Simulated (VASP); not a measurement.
# Si23O48 (a cell with a defect) in VASP: notebook

Runs on Si23O48 (a cell with a defect). Level: PBEsol. Tasks: single point.

Everything below comes from runs of VASP 6.6.1. Logs are shortened: lines on timing, memory, paths and dates and some standing lists are left out, and cuts for length are marked.

**1. The cell of the first run**

The cell holds a defect, 71 atoms: a = 9.902 Å, b = 9.902 Å, c = 10.886 Å, α = 90.00°, β = 90.00°, γ = 120.00°.

**2. Single point, PBEsol**

File INCAR:

```
ALGO = Normal
EDIFF = 1E-7
ENCUT = 520
GGA = PS
ISIF = 2
ISMEAR = -1
ISYM = 0
LASPH = T
LCHARG = T
LELF = T
LREAL = Auto
LVHAR = T
LWAVE = F
NBANDS = 231
NELM = 100
PREC = Accurate
SIGMA = 0.05
```

File KPOINTS:

```
Automatic mesh
0
Gamma
  1 1 1
  0.25 0.25 0.25
```

File POSCAR:

```
Si23O48
1.0
    9.9016390000      0.0000000000      0.0000000000
   -4.9508190000      8.5750710000      0.0000000000
    0.0000000000      0.0000000000     10.8858800000
Si O
23 48
Direct
    0.2255020000      0.9882330000      0.1699680000
    0.2716190000      0.0174620000      0.6487590000
    0.2443700000      0.5112710000      0.1575140000
    0.2176520000      0.4776150000      0.6466160000
    0.7723880000      0.0119790000      0.1849120000
    0.7277570000      0.9928620000      0.6641950000
    0.7154700000      0.4857950000      0.1817280000
    0.7411140000      0.5143910000      0.6697530000
    0.0173090000      0.2711830000      0.3518320000
    0.9885060000      0.2255580000      0.8307370000
    0.9930230000      0.7273350000      0.3364730000
    0.0123270000      0.7722840000      0.8158380000
    0.4773820000      0.2176310000      0.3542030000
    0.5117710000      0.2439840000      0.8431610000
    0.5145910000      0.7407680000      0.3310180000
    0.4859860000      0.7153930000      0.8189500000
    0.2481080000      0.2477910000      0.0002420000
    0.2616740000      0.7681970000      0.9927970000
    0.2598720000      0.7465170000      0.4994260000
    0.7684140000      0.2614010000      0.0080650000
    0.7464250000      0.2595630000      0.5011090000
    0.7544450000      0.7542880000      0.0003200000
    0.7648160000      0.7645040000      0.5003990000
    0.1905310000      0.1147270000      0.1055250000
    0.2684500000      0.1439100000      0.5480950000
    0.1927980000      0.6233900000      0.0885780000
    0.1877570000      0.6188910000      0.6090930000
    0.7436540000      0.1369160000      0.1126680000
    0.7041230000      0.1310770000      0.6083360000
    0.6981610000      0.6149420000      0.1017130000
    0.6964810000      0.6373800000      0.6108610000
    0.3392810000      0.0667430000      0.2874700000
    0.4031670000      0.1018870000      0.7527700000
    0.4044440000      0.6094110000      0.2335760000
    0.3645440000      0.5531750000      0.7452910000
    0.9184430000      0.1020360000      0.2823880000
    0.8480440000      0.0611830000      0.7795130000
    0.8502680000      0.5651460000      0.2858900000
    0.9062280000      0.6137070000      0.7395280000
    0.4220530000      0.2468480000      0.4949630000
    0.4101180000      0.2751930000      0.9433040000
    0.4147660000      0.7584550000      0.4403020000
    0.4071870000      0.7756740000      0.9200480000
    0.9110210000      0.3153150000      0.4349720000
    0.9254710000      0.3060530000      0.9289830000
    0.9299870000      0.7928700000      0.4465590000
    0.9099990000      0.7988500000      0.9197040000
    0.1433390000      0.2682120000      0.4530480000
    0.1152990000      0.1907270000      0.8947940000
    0.1313060000      0.7036330000      0.3921450000
    0.1368900000      0.7433030000      0.8884120000
    0.6181980000      0.1871200000      0.3918900000
    0.6237140000      0.1922310000      0.9121630000
    0.6377400000      0.6963600000      0.3899040000
    0.6149850000      0.6979150000      0.8990280000
    0.1020570000      0.4023180000      0.2475950000
    0.0666480000      0.3396450000      0.7133330000
    0.0611610000      0.8476860000      0.2211800000
    0.1027120000      0.9184710000      0.7185090000
    0.5532850000      0.3644470000      0.2554620000
    0.6100690000      0.4043280000      0.7674380000
    0.6136480000      0.9057320000      0.2609880000
    0.5655130000      0.8501400000      0.7147560000
    0.2759150000      0.4098970000      0.0573150000
    0.2461520000      0.4221760000      0.5056670000
    0.3062800000      0.9251440000      0.0720320000
    0.3154000000      0.9114560000      0.5649080000
    0.7755620000      0.4069350000      0.0805330000
    0.7585730000      0.4144390000      0.5604620000
    0.7990060000      0.9099110000      0.0808430000
    0.7934150000      0.9297350000      0.5542750000
```

Potentials or basis: VASP PAW PBE potentials, release 64 (Si, O).

Launch:

```
> cat potpaw_PBE.64/Si/POTCAR potpaw_PBE.64/O/POTCAR > POTCAR
> mpirun -np 1 vasp_std > vasp.out
```

OUTCAR:

```text
EDIFF = 1E-7
   ENCUT = 520
   GGA = PS
   ISIF = 2
   ISMEAR = -1
   ISYM = 0
   LASPH = T
   LREAL = Auto
   NELM = 100
   PREC = Accurate

 ion  position               nearest neighbor table
   1  0.226  0.988  0.170-  24 1.62  58 1.62  32 1.62  66 1.63  11 3.05  18 3.06  17 3.08  13 3.12

   2  0.272  0.017  0.649-  67 1.61  33 1.61  59 1.64  25 1.68  19 3.09  12 3.09  14 3.14
   3  0.244  0.511  0.158-  56 1.61  34 1.61  64 1.62  26 1.62  18 3.05  15 3.13  17 3.14   9 3.14

   4  0.218  0.478  0.647-  57 1.61  27 1.62  35 1.66  65 1.70  19 2.95  10 3.12  16 3.14
   5  0.772  0.012  0.185-  28 1.61  62 1.62  70 1.63  36 1.65  15 3.07   9 3.09  20 3.15
   6  0.728  0.993  0.664-  63 1.62  29 1.62  37 1.63  71 1.63  23 3.04  10 3.05  16 3.09  21 3.11

   7  0.715  0.486  0.182-  38 1.62  68 1.63  30 1.63  60 1.65  11 3.09  13 3.14
   8  0.741  0.514  0.670-  61 1.61  69 1.61  39 1.62  31 1.62  23 3.00  12 3.07  14 3.13  21 3.14

   9  0.017  0.271  0.352-  44 1.61  56 1.61  36 1.64  48 1.68  21 3.09   5 3.09   3 3.14
  10  0.989  0.226  0.831-  49 1.62  37 1.62  57 1.62  45 1.63   6 3.05  20 3.06  17 3.08   4 3.12

  11  0.993  0.727  0.336-  38 1.62  50 1.62  58 1.63  46 1.63  23 3.04   1 3.05   7 3.09  19 3.11

  12  0.012  0.772  0.816-  51 1.61  39 1.62  47 1.63  59 1.65   8 3.07   2 3.09  18 3.15
  13  0.477  0.218  0.354-  32 1.61  52 1.62  60 1.66  40 1.70  21 2.95   1 3.12   7 3.14
  14  0.512  0.244  0.843-  33 1.61  61 1.61  41 1.61  53 1.62  20 3.04   8 3.13   2 3.14  17 3.14

  15  0.515  0.741  0.331-  34 1.61  42 1.61  62 1.62  54 1.62  23 3.00   5 3.07   3 3.13  19 3.14

  16  0.486  0.715  0.819-  63 1.62  43 1.63  55 1.63  35 1.65   6 3.09   4 3.14
  17  0.248  0.248  0.000-  41 1.61  64 1.61  49 1.62  24 1.62   1 3.08  10 3.08   3 3.14  14 3.14

  18  0.262  0.768  0.993-  51 1.60  43 1.61  26 1.62  66 1.63   3 3.05   1 3.06  12 3.15
  19  0.260  0.747  0.499-  67 1.61  42 1.61  50 1.62  27 1.62   4 2.95   2 3.09  11 3.11  15 3.14

  20  0.768  0.261  0.008-  28 1.60  68 1.61  53 1.62  45 1.63  14 3.04  10 3.06   5 3.15
  21  0.746  0.260  0.501-  44 1.61  69 1.61  29 1.62  52 1.62  13 2.95   9 3.09   6 3.11   8 3.14

  22  0.754  0.754  0.000-  47 1.63  70 1.63  55 1.63  30 1.63
  23  0.765  0.765  0.500-  54 1.62  31 1.62  71 1.62  46 1.62   8 3.00  15 3.00   6 3.04  11 3.04

  24  0.191  0.115  0.106-   1 1.62  17 1.62
  25  0.268  0.144  0.548-  40 1.46   2 1.68
  26  0.193  0.623  0.089-   3 1.62  18 1.62
  27  0.188  0.619  0.609-   4 1.62  19 1.62
  28  0.744  0.137  0.113-  20 1.60   5 1.61
  29  0.704  0.131  0.608-   6 1.62  21 1.62
[... 40 lines left out ...]
  70  0.799  0.910  0.081-   5 1.63  22 1.63
  71  0.793  0.930  0.554-  23 1.62   6 1.63

IMPORTANT INFORMATION: All symmetrisations will be switched off!
[... 223 lines left out ...]
   POTIM  = 0.5000    time-step for ionic-motion
   TEBEG  =    0.0;   TEEND  =   0.0 temperature during run
   PSTRESS=    0.0 pullay stress
   NELECT =     380.0000    total number of electrons
   NUPDOWN=      -1.0000    fix difference up-down
   EMIN   =  10.00;   EMAX   =-10.00  energy-range for DOS
   EFERMI =   0.00;   METHOD = LEGACY
   ISMEAR =    -1;   SIGMA  =   0.05  broadening in eV -4-tet -1-fermi 0-gaus
   EFERMI_NEDOS =   21; number of points for ismear=-14 and -15
   IALGO  =     38    algorithm
   IMIX   =      4    mixing-type and parameters
     AMIX     =   0.40;   BMIX     =  1.00
     AMIX_MAG =   1.60;   BMIX_MAG =  1.00
  volume/ion in A,a.u.               =      13.02        87.85
  Fermi-wavevector in a.u.,A,eV,Ry     =   1.217306  2.300376 20.161588  1.481835
  Thomas-Fermi vector in A             =   2.352631
   LORBIT       =      0    0 simple, 1 ext, 2 COOP (PROOUT), +10 PAW based schemes
   GGA     = PS    functional components
   LHFCALC =     F    Hartree Fock is set to
   AEXX    =    0.0000 exact exchange contribution
   IVDW    =     0    specifies the selected vdW correction
   LEPSILON=     F    determine dielectric tensor
   LRPA    =     F    only Hartree local field effects (RPA)
 non-spin polarized calculation
  energy-cutoff  :      520.00
  volume of cell :      924.29
 maximum number of plane-waves:     24895
 NGX is ok and might be reduce to    80
   NGX = 37   NGY = 37   NGZ = 41

 number of electron     380.0000031 magnetization

 Free energy of the ion-electron system (eV)
  ---------------------------------------------------
  ext. energy  EPLUGINS =         0.00000000
  ---------------------------------------------------
  free energy    TOTEN  =      -572.25015494 eV

  energy without entropy =     -572.25015494  energy(sigma->0) =     -572.25015494

 E-fermi :   3.0439     XC(G=0):  -9.2205

 val. band max:        1.7995759037   @ k =   0.5000   0.2500   0.2500
 cond. band min:       5.4676632656   @ k =  -0.2500  -0.2500   0.2500
 fundamental gap:      3.6680873619
 Fermi energy:         3.0438964976

 k-point     1 :       0.2500    0.2500    0.2500
  band No.  band energies     occupation
      1     -19.6248      2.00000
      2     -19.4235      2.00000
      3     -18.4265      2.00000
      4     -18.3155      2.00000
      5     -18.2677      2.00000
      6     -18.1687      2.00000
[... 1219 lines left out ...]
    201       9.0434      0.00000
    202       9.1626      0.00000
 [bands above 202 left out]

------------------------ aborting loop because EDIFF is reached ----------------------------------------

  FORCE on cell =-STRESS in cart. coord.  units (eV):
  Direction    XX          YY          ZZ          XY          YZ          ZX
  --------------------------------------------------------------------------------------
  -------------------------------------------------------------------------------------
  Total       11.5030468      2.6282962    -13.3816299     -7.6082499     -2.7744093      4.8352609
  in kB       19.9395391      4.5559246    -23.1959008    -13.1882447     -4.8091991      8.3815075
  external PRESSURE =       0.4331876 kB  Pullay stress =       0.0000000 kB

 VOLUME and BASIS-vectors are now :
 -----------------------------------------------------------------------------
  energy-cutoff  :      520.00
  volume of cell :      924.29
      direct lattice vectors                 reciprocal lattice vectors
     9.901639000  0.000000000  0.000000000     0.100993381  0.058308549  0.000000000
    -4.950819000  8.575071000  0.000000000     0.000000000  0.116617110  0.000000000
     0.000000000  0.000000000 10.885880000     0.000000000  0.000000000  0.091862119

 POSITION                                       TOTAL-FORCE (eV/Angst)
 -----------------------------------------------------------------------------------
     -2.65972      8.47417      1.85025        -0.008273     -0.004305      0.014481
      2.60302      0.14974      7.06231        -0.022117      0.006582      0.011175
     -0.11155      4.38419      1.71468        -0.004149      0.002213      0.002991
     -0.20947      4.09558      7.03898         0.033293     -0.025429      0.013423
      7.58860      0.10272      2.01293         0.017403      0.006368      0.000004
      2.29051      8.51386      7.23035        -0.019287     -0.003134      0.004574
[... 63 lines left out ...]
      3.40666      7.80255      0.88005        -0.006584      0.007404      0.009282
      3.25316      7.97254      6.03377         0.003986      0.021341     -0.015470
 -----------------------------------------------------------------------------------
    total drift:                               -0.018599     -0.031171      0.008224

  FREE ENERGIE OF THE ION-ELECTRON SYSTEM (eV)
  ---------------------------------------------------
  free  energy   TOTEN  =      -572.2501549425 eV

  energy  without entropy=     -572.2501549425  energy(sigma->0) =     -572.25015494
```

Run time: 65 min. Hardware: 1 thread of AMD EPYC 7R13 (Zen 3), shared host; peak memory 1.4 GiB.

What came out:

```
Free energy            : -572.2502 eV
Pressure               : 0.0 GPa
Largest force          : 0.171 eV/Å
Band gap on the k mesh : 3.67 eV
```

Forces on the atoms (eV/Å):
```
Si  -0.008 -0.004  0.014
Si  -0.022  0.007  0.011
Si  -0.004  0.002  0.003
Si   0.033 -0.025  0.013
Si   0.017  0.006  0.000
Si  -0.019 -0.003  0.005
Si  -0.028 -0.011  0.007
Si  -0.011 -0.010  0.001
Si   0.016 -0.017 -0.012
Si   0.001 -0.008 -0.011
Si   0.008 -0.019 -0.002
Si  -0.003  0.021 -0.001
Si  -0.038  0.016 -0.012
Si   0.002 -0.001 -0.003
Si  -0.006 -0.014 -0.003
Si   0.006 -0.028 -0.008
Si   0.003  0.006 -0.001
Si   0.006  0.010 -0.010
Si   0.011  0.009 -0.018
Si   0.006  0.012  0.010
Si   0.002  0.013  0.017
Si   0.000 -0.001  0.001
Si   0.014  0.020 -0.001
O   -0.018  0.009  0.008
O   -0.154 -0.054  0.038
O   -0.024 -0.002  0.007
O   -0.041  0.011  0.021
O    0.002  0.010 -0.002
O   -0.012  0.013  0.000
O   -0.010  0.012 -0.006
O   -0.032  0.009  0.013
O   -0.002 -0.021 -0.002
O    0.005 -0.009  0.002
O    0.006 -0.008 -0.006
O    0.011 -0.012  0.006
O    0.020 -0.009  0.013
O    0.006 -0.025  0.018
O    0.005 -0.015  0.018
O    0.022 -0.014 -0.007
O    0.090  0.109 -0.032
O    0.009  0.001  0.006
O    0.004 -0.002  0.011
O    0.011 -0.002  0.001
O   -0.001  0.013  0.010
O    0.010  0.019  0.000
O    0.019  0.012  0.015
O    0.007 -0.003 -0.009
O    0.033 -0.162 -0.042
O    0.015 -0.010 -0.008
O    0.016 -0.006 -0.003
O    0.012  0.009  0.006
O    0.030 -0.026 -0.018
O    0.015 -0.019 -0.006
O    0.023 -0.020 -0.011
O    0.016 -0.001  0.004
O   -0.009 -0.001 -0.002
O   -0.017 -0.012  0.000
O   -0.023 -0.005 -0.016
O   -0.017  0.013 -0.010
O   -0.014  0.006 -0.004
O   -0.008 -0.002  0.007
O   -0.023  0.007  0.008
O   -0.018 -0.004 -0.016
O   -0.003  0.008 -0.007
O    0.048  0.133  0.032
O    0.013  0.019 -0.007
O    0.011  0.007 -0.010
O   -0.008  0.009 -0.004
O   -0.004  0.002 -0.011
O   -0.007  0.007  0.009
O    0.004  0.021 -0.015
```

Levels at points of the mesh, in eV from the valence-band top:
```csv
k point,band 188,band 189,band 190,band 191,band 192,band 193
"(0.25, 0.25, 0.25)",-0.43,-0.21,-0.03,3.67,3.77,5.34
```

Caveat: the PAW data sets were made with another functional, which shifts forces and pressure a little.

[end of part 1 of 3]
